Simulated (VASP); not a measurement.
Here is the system:

```xyz
6
Lattice="2.9381 0.0000 0.0000 -1.4690 2.5445 0.0000 0.0000 0.0000 7.5559" Properties=species:S:1:pos:R:3 pbc="T T T"
Na     0.0000     0.0000     7.5559
Ni     0.0000     1.6963     4.9943
Ni     1.4690     0.8482     2.5617
O      0.0000     1.6963     1.6003
O      1.4690     0.8482     5.9556
O      0.0000     0.0000     3.7780
```

All values below come from PBEsol GGA, VASP's PBE PAW potentials (set 64) (plane waves; VASP). Numerical set-up: 520 eV cut-off, Gaussian smearing of 0.050 eV, potentials Na_pv Ni O.

The run has a spin-polarised start. Other spin orders were not tried in this run.

### Question
Estimate the cell moment, band gap (along the path) with the smallest direct gap where there is one.

### Answer

```json
{
  "band gap (along the path)": "none (metal, semimetal or under 0.01 eV)",
  "cell_moment": "3.00 μB"
}
```

The structure comes from a computed database's NaNi2O3 entry (P-3m1); how it stands against other phases isn't given here. It was relaxed first, which changed the volume by -7 %.
